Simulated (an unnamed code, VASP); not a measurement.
# Cross-check of BaCeSe3 between VASP and the unnamed code, part 2 of 2

One calculation is typed for both programs; each brings its own data sets. How far apart do they land? The cell is generated by rule, not measured, and may not be a known phase. The cell is taken from a series of runs on this material, whose earlier steps may have relaxed, scaled, displaced or heated it; both programs get it as it stands.

VASP 6.6.1 and the unnamed code.

So far: Set-up; VASP: relaxation of cell and atoms, PBEsol.

The structure was built from a prototype and need not be the compound's stable phase.

### 3. The unnamed code: relaxation of cell and atoms, PBEsol

Level of this step: the unnamed code beside VASP: Kohn-Sham DFT, plane waves, PBEsol (unnamed code).

The unnamed code runs on its PAW soft_1 files.

The same cell, functional and mesh now go to the unnamed code, which takes its cutoff from its data sets.

File input.yaml:

```yaml
crystal:
  lattice:
    - [5.4631094397, 0.0, 0.0]
    - [0.0, 5.4631094397, 0.0]
    - [0.0, 0.0, 5.4631094397]
  atoms:
    - { symbol: Ba, position: [0.0, 0.0, 0.0] }
    - { symbol: Ce, position: [0.5, 0.5, 0.5] }
    - { symbol: Se, position: [0.5, 0.5, 0.0] }
    - { symbol: Se, position: [0.5, 0.0, 0.5] }
    - { symbol: Se, position: [0.0, 0.5, 0.5] }
kpoints:
  mp_grid: { grid: [6, 6, 6] }
hamiltonian:
  xc: pbesol
  pseudopotentials: { kind: paw, paw: { folder: soft_1 }, xc_functional: pbe }
scf:
  occupations: { method: fixed }
output:
  forces: true
  stress: true
  eigenvalues: true
relax:
  adjacent_minimum: "off"
  f_tol: 0.001
  max_steps: 60
  cell: { stress_tol: 0.01 }
```

Run with:

```bash
$ dft run input.yaml --threads 8 --pin off --max-ram 16384MiB --backend cpu --events-out ev --progress --plain --runs-dir out
```

Numbers of over 12 decimals in the logs are rounded to 6 here.

The log of the run:

```text
Engine: dft, x86_64-unknown-linux-gnu
Pseudopotentials: kind: paw
Pseudopotential: Ba, paw, valence charge 10, recommended cutoff 420 eV (normal), soft_1/Ba.paw
Pseudopotential: Ce, paw, valence charge 12, recommended cutoff 420 eV (normal), soft_1/Ce.paw
Pseudopotential: Se, paw, valence charge 16, recommended cutoff 420 eV (normal), soft_1/Se.paw
Functional definition: PBEsol
  exchange = pbesol_x
  correlation = pbesol_c
Crystal: 5 atoms, lattice volume = 163.050 Å³
Basis set: ecut = 420 eV, 3191 PW (Γ), exchange–correlation on 80×80×80 points (8 copies of the dense FFT grid, shifted against one another)
Bands: 42, of which v1, the nominal top of the filled ones, is band 35 counted from 1 (34 counted from 0)
Symmetry: 48 space group operations
Space group: Pm-3m (ITA 221), of the structure as read, at distance tolerance 5.5e-5 Å
k-points: 20 of 216
Non-local potential: Ba, projectors of the file, l = 0: 3, l = 1: 2, l = 2: 2, l = 3: 2
Non-local potential: Ce, projectors of the file, l = 0: 3, l = 1: 2, l = 2: 2, l = 3: 3
Non-local potential: Se, projectors of the file, l = 0: 2, l = 1: 2, l = 2: 3, l = 3: 1
PAW form: soft (Blöchl's): semilocal exchange-correlation on the pseudo side does not see the compensation charge
PAW frozen core: Ba, regenerated for the run's functional, and the local potential with it (the file was generated under x = pbe(κ = 0.804, μ = 0.219515), c = pbe(β = 0.066725))
PAW frozen core: Ce, regenerated for the run's functional, and the local potential with it (the file was generated under x = pbe(κ = 0.804, μ = 0.219515), c = pbe(β = 0.066725))
PAW frozen core: Se, regenerated for the run's functional, and the local potential with it (the file was generated under x = pbe(κ = 0.804, μ = 0.219515), c = pbe(β = 0.066725))
PAW one-centre angular grid: Ba, 194 points (default); XC on 64 Gauss nodes
PAW one-centre angular grid: Ce, 590 points (default); XC on 64 Gauss nodes
PAW one-centre angular grid: Se, 590 points (default); XC on 64 Gauss nodes
Initial density: superposition of atomic densities (chi_scale 0.1, normalization cell, long waves kept (reshape's long-wave potential 0.00 eV rms))
Initial wavefunctions: pseudopotential atomic-orbital guess
Functional: x = pbesol(κ = 0.804, μ = 0.123457), c = pbesol(β = 0.046)
SCF iter   1: F=—  HF=-28637.876633 eV  |F-HF|=—  |Δ(HF+E_count)|=         —  Δρ=3.39e-1  dr2=3.12e2  ethr=3.10e-3  ⟨swp⟩=4.1  Hψ=2723  notcnv=0  defer=60
preconditioner: auto → Resta (q_TF=auto, 2.370 Å⁻¹)  ε∞=8.6  [insulator: Δε(μ)=0.000 eV  Ē_g=5.792 eV  n_scr=32 (ndim 8)  ℏωp=15.9 eV  f_vac=0.000  ε∞_Penn≈8.6]
SCF iter   2: F=—  HF=-28676.462640 eV  |F-HF|=—  |Δ(HF+E_count)|=    3.86e1  Δρ=2.04e-1  dr2=8.65e1  ethr=3.10e-3  ⟨swp⟩=6.0  Hψ=3616  notcnv=0  defer=80
SCF iter   3: F=—  HF=-28649.243585 eV  |F-HF|=—  |Δ(HF+E_count)|=    2.72e1  Δρ=1.42e-1  dr2=4.21e1  ethr=3.10e-3  ⟨swp⟩=4.4  Hψ=2257  notcnv=0  defer=81
SCF iter   4: F=—  HF=-28629.640831 eV  |F-HF|=—  |Δ(HF+E_count)|=    1.96e1  Δρ=4.81e-2  dr2=4.71e0  ethr=3.10e-3  ⟨swp⟩=4.0  Hψ=2137  notcnv=0  defer=48
SCF iter   5: F=—  HF=-28630.910130 eV  |F-HF|=—  |Δ(HF+E_count)|=    1.27e0  Δρ=1.90e-1  dr2=8.70e1  ethr=3.10e-3  ⟨swp⟩=4.1  Hψ=1820  notcnv=0  defer=51  recentre
SCF iter   6: F=—  HF=-28631.100924 eV  |F-HF|=—  |Δ(HF+E_count)|=   1.91e-1  Δρ=6.24e-2  dr2=9.27e0  ethr=3.10e-3  ⟨swp⟩=4.0  Hψ=2002  notcnv=0  defer=74
SCF iter   7: F=—  HF=-28629.365619 eV  |F-HF|=—  |Δ(HF+E_count)|=    1.74e0  Δρ=4.08e-2  dr2=3.95e0  ethr=3.10e-3  ⟨swp⟩=3.6  Hψ=1736  notcnv=0  defer=56
SCF iter   8: F=—  HF=-28628.688082 eV  |F-HF|=—  |Δ(HF+E_count)|=   6.78e-1  Δρ=5.22e-3  dr2=6.36e-2  ethr=3.10e-3  ⟨swp⟩=3.9  Hψ=2034  notcnv=0  defer=45
SCF iter   9: F=—  HF=-28628.681501 eV  |F-HF|=—  |Δ(HF+E_count)|=   6.58e-3  Δρ=9.22e-4  dr2=1.47e-3  ethr=9.09e-5  ⟨swp⟩=2.6  Hψ=1072  notcnv=0  defer=68
SCF iter  10: F=—  HF=-28628.692414 eV  |F-HF|=—  |Δ(HF+E_count)|=   1.09e-2  Δρ=7.78e-3  dr2=1.42e-1  ethr=2.10e-6  ⟨swp⟩=4.0  Hψ=1809  notcnv=0  defer=85
[...]
SCF iter  15: F=—  HF=-28628.681149 eV  |F-HF|=—  |Δ(HF+E_count)|=   4.35e-7  Δρ=1.24e-5  dr2=3.87e-7  ethr=7.21e-9  ⟨swp⟩=1.8  Hψ=854  notcnv=0  defer=57
SCF iter  16: F=-28628.681149 eV  HF=-28628.681149 eV  |F-HF|=5.60e-10  |Δ(HF+E_count)|=   3.84e-8  Δρ=6.33e-7  dr2=7.10e-10  ethr=1.43e-10  ⟨swp⟩=9.8  Hψ=4300  notcnv=0
SCF 1 converged in 16 iterations: F = -28628.681149 eV  dr2 = 7.10e-10
  greatest PAW one-centre occupation: 1.000 electrons in one spin orbital (limit 2), on the Se atom at site 2 (counted from 0), in its partial waves of l = 2
relax step   1: F+E_penalty+E_count = -28628.68114920 eV  Δ(F+E_penalty+E_count) = +0.000e0 eV  max|allowed force component| = 2.687e-29 eV/Å  Δτ_max = 0.0000 Å  P = +0.002 GPa  Ω = 163.050 Å³  (16 SCF iters, dr2 threshold 1.00e-7 eV, accepted)
Initial density: handed on by an earlier stage of this run
Initial wavefunctions: pseudopotential atomic-orbital guess (no wavefunctions were taken with the density)
iter 1 solved again at ethr=2.72e-8 eV; its pass at ethr=3.10e-3 eV (dr2=1.91e-5 eV) is discarded
SCF iter   1: F=—  HF=-28628.681126 eV  |F-HF|=—  |Δ(HF+E_count)|=         —  Δρ=9.01e-7  dr2=1.89e-9  ethr=2.72e-8  ⟨swp⟩=3.3  Hψ=5256  notcnv=0  defer=87
preconditioner: auto → Resta (q_TF=auto, 2.370 Å⁻¹)  ε∞=4.8  [insulator: Δε(μ)=0.692 eV  Ē_g=8.896 eV  n_scr=32 (ndim 8)  ℏωp=17.4 eV  f_vac=0.030  ε∞_Penn≈4.8]
SCF iter   2: F=—  HF=-28628.681149 eV  |F-HF|=—  |Δ(HF+E_count)|=   2.28e-5  Δρ=2.38e-6  dr2=1.31e-8  ethr=2.70e-12  ⟨swp⟩=3.0  Hψ=2168  notcnv=0  defer=46
SCF iter   3: F=—  HF=-28628.681149 eV  |F-HF|=—  |Δ(HF+E_count)|=   1.09e-9  Δρ=3.53e-7  dr2=1.41e-10  ethr=2.70e-12  ⟨swp⟩=2.0  Hψ=1184  notcnv=0  defer=46
SCF iter   4: F=—  HF=-28628.681149 eV  |F-HF|=—  |Δ(HF+E_count)|=  3.64e-12  Δρ=1.42e-7  dr2=5.65e-11  ethr=1.00e-12  ⟨swp⟩=2.0  Hψ=1412  notcnv=0  defer=46
SCF iter   5: F=—  HF=-28628.681149 eV  |F-HF|=—  |Δ(HF+E_count)|=  1.46e-11  Δρ=1.10e-7  dr2=3.81e-11  ethr=1.00e-12  ⟨swp⟩=1.0  Hψ=807  notcnv=0  defer=46
SCF iter   6: F=—  HF=-28628.681149 eV  |F-HF|=—  |Δ(HF+E_count)|=  3.64e-12  Δρ=7.46e-8  dr2=1.33e-11  ethr=1.00e-12  ⟨swp⟩=1.0  Hψ=807  notcnv=0  defer=46
SCF iter   7: F=-28628.681149 eV  HF=-28628.681149 eV  |F-HF|=1.46e-11  |Δ(HF+E_count)|=    0.00e0  Δρ=6.10e-9  dr2=9.82e-14  ethr=1.00e-12  ⟨swp⟩=9.2  Hψ=5006  notcnv=0
SCF 2 converged in 7 iterations: F = -28628.681149 eV  dr2 = 9.82e-14
  greatest PAW one-centre occupation: 1.000 electrons in one spin orbital (limit 2), on the Se atom at site 4 (counted from 0), in its partial waves of l = 2
relax step   2: F+E_penalty+E_count = -28628.68114920 eV  Δ(F+E_penalty+E_count) = -4.511e-10 eV  max|allowed force component| = 6.732e-30 eV/Å  Δτ_max = 0.0000 Å  P = +0.002 GPa  Ω = 163.050 Å³  stress off target by 1.69e-3 GPa  SCF on the basis re-selected at this cell (its energy is not comparable with the rows above)  (7 SCF iters)
basis re-selected at this cell: Δ(F+E_penalty+E_count) = -4.511e-10 eV, ΔP = -0.000 GPa vs the last step (what re-selecting the basis moved, of the pressure what is left beyond the Pulay correction that the steps carried, after the strain that the cell walked since its last selection, with what the two solves' SCF thresholds leave and, on support functions, any second-order correction that the steps lacked; it is no  [...]
SCF converged after 7 iterations
Free energy (F): -28628.681149 eV
Harris-Foulkes:  -28628.681149 eV  (|F-HF|=1.46e-11)
Internal energy: -28628.681149 eV  (E = F + TS)
E sigma→0 (E₀):  -28628.681149 eV
Fermi energy:    7.426746 eV
--- Per-component energies (eV) ---
  E_band       = -1287.497381
  E_kinetic    = 728.010176
  E_local      = -10011.005454  (includes V_loc(G=0)·N_el)
  E_nonlocal   = -857.404785
  E_hartree    = 5060.873186
  E_xc         = -595.697687
  E_vxc        = -570.364762  (∫ρ·V_xc dr)
  E_paw        = -16857.232675  (= ΣΔE_a)
  E_vpaw       = -698.477782  (= ΣTr[D̂ρ^β])
  E_aug_tail   = -0.001143  (compensation charges beyond the density's cutoff)
  E_ewald      = -6099.625409
  E_core_change = 3.402643  (= ΣΔE_core)
  E_smearing   = -0.000000  (= −TS)
  E_closure    = 0.000000  (closes the sum)
  Σ components = -28628.681149   (vs F -28628.681149, Δ=0.00e0)
--- Forces (eV/Å), atoms counted from 1 ---
  atom   1  Ba    -0.00000000     0.00000000    -0.00000000
  atom   2  Ce     0.00000000     0.00000000     0.00000000
  atom   3  Se     0.00000000    -0.00000000     0.00000000
  atom   4  Se    -0.00000000     0.00000000    -0.00000000
  atom   5  Se    -0.00000000     0.00000000    -0.00000000
  max |Σ_I F_I| component: 3.16e-30 eV/Å
--- Stress (GPa, compression-positive) ---
        0.001688      -0.000000       0.000000
       -0.000000       0.001688       0.000000
        0.000000       0.000000       0.001688
  P = ⅓ Tr σ = 0.0017 GPa (0.017 kbar)
--- Band table (eV; the first three rows and the last of 20) ---
  k-point 0: bands = [... 31 lower, 6.1428, 6.7211, 6.7211, 6.7211, 8.1860, 8.5369, 8.5369, 8.5369, ... 3 higher]
  k-point 1: bands = [... 31 lower, 5.9906, 6.1969, 6.6989, 6.6989, 8.1784, 8.3549, 8.3549, 8.4950, ... 3 higher]
  k-point 2: bands = [... 31 lower, 5.6591, 5.7326, 6.6752, 6.6752, 8.1658, 8.2630, 8.2630, 8.4550, ... 3 higher]
  k-point 19: bands = [... 31 lower, 4.4296, 7.4267, 7.4267, 7.4267, 8.1191, 8.1644, 8.1644, 8.1644, ... 3 higher]
--- Relaxed structure (1 steps of the walk, 1 accepted, 1 SCFs on fresh bases) ---
  F+E_penalty+E_count = -28628.68114920 eV   max|allowed force component| = 6.732e-30 eV/Å   (the final SCF, on the basis selected at the relaxed cell)
  cell:  # Å, volume = 163.0496 Å³
    - [5.4631094397, 0.0, 0.0]
    - [0.0, 5.4631094397, 0.0]
    - [0.0, 0.0, 5.4631094397]
  atoms:
    - { symbol: Ba, position: [0.0, 0.0, 0.0] }
    - { symbol: Ce, position: [0.5, 0.5, 0.5] }
    - { symbol: Se, position: [0.5, 0.5, 0.0] }
    - { symbol: Se, position: [0.5, 0.0, 0.5] }
    - { symbol: Se, position: [0.0, 0.5, 0.5] }
```

Wall time 3.5 s (8 threads of AMD EPYC 7B13 (Zen 3), shared host); peak memory 0.82 GiB.

### 4. Comparison

Known differences besides the potentials themselves: fixed occupations in the unnamed code, narrow Gaussian smearing in VASP; the data sets hold 70 valence electrons in the unnamed code (on its PAW soft_1 files) and 40 in VASP; the cutoff is 420 eV in the unnamed code and 500 eV in VASP; the unnamed code makes its cores anew for this functional, VASP keeps those of its PBE data sets; the unnamed code adds a Pulay correction to the stress that steers its cell, VASP none. Total energies have different zeros and are not compared.

Compared:

```
                                         quantity  unnamed   VASP  difference
                                      volume (Å³)  163.05  163.43     -0.23 %
edge a after relaxation, in the typed setting (Å)   5.463   5.467     -0.08 %
```

### 5. Summary of results

| Quantity | Value |
| --- | --- |
| difference in volume (relaxation of cell and atoms, PBEsol) | -0.23 % |

The difference in volume is -0.23 % (relaxation of cell and atoms, PBEsol), within the 1.2 % picked in this series as the mark of a large difference, as far as the stopping tolerances let one tell. The data sets hold unlike numbers of valence electrons (70 in the unnamed code and 40 in VASP), so part of the differences may come from the potentials. Such differences can come from data sets, numerical settings and the points named under the comparisons, not from the functional's error against experiment.

[Lines on the potential files, build, host, timing and source positions are cut from VASP's logs without a mark.]

[Logs are printed without paths, hosts, clocks, repeated set-up lines and the standing remarks that a program may print on its own settings, such as how far it seeks lower states.]

[Hosts, paths, dates, database ids (printed as entryN), source tags and the programs' standing remarks are cut or masked in the printed files.]

[VASP runs that did not converge can be left out without a line of their own.]
